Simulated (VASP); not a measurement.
Runs of VASP 6.6.1 on Ni5C2. The cell holds a slab with vacuum, 7 atoms: a = 2.492 Å, b = 2.492 Å, c = 24.336 Å, α = 90.00°, β = 90.00°, γ = 120.00°. The cell was built by a generator and needn't be a form met in nature.

```csv
level,potentials or basis,gap on the mesh (eV),moment (μB),largest force (eV/Å)
PBE,"VASP PAW PBE potentials, release 64 (Ni, C)",none,3.42,0.24
PBE+D4,"VASP PAW PBE potentials, release 64 (Ni, C)",none,3.42,0.26
LDA,"VASP PAW LDA potentials, release 64 (Ni, C)",none,3.20,(a)
PBE+TS,"VASP PAW PBE potentials, release 64 (Ni, C)",none,3.42,0.46
PBE+D3(BJ),"VASP PAW PBE potentials, release 64 (Ni, C)",none,3.42,0.26
```

Alike in all rows: task single point; spin collinear, ferromagnetic start; cell as given; k mesh 12 × 12 × 1; cutoff (eV) 520; smearing fermi-dirac 0.05 eV.

Task: Estimate the missing entries.

Result: (a) 0.73.

Caveats: atom-pairwise D2, TS and ULG terms overbind metals (some runs).

A gap of «none» marks a metal or a gap under the smearing width.

Time and hardware: 5 timed runs behind this (inputs of 7 atoms) needed 9.7 to 12 min of wall time each (median 11 min), on one MPI rank of Intel Xeon Platinum 8488C (Sapphire Rapids). Among them: PBE+D4 single point, 9.7 min; PBE single point, 12 min. Each time covers all that its run computed. The hosts were shared with other jobs.
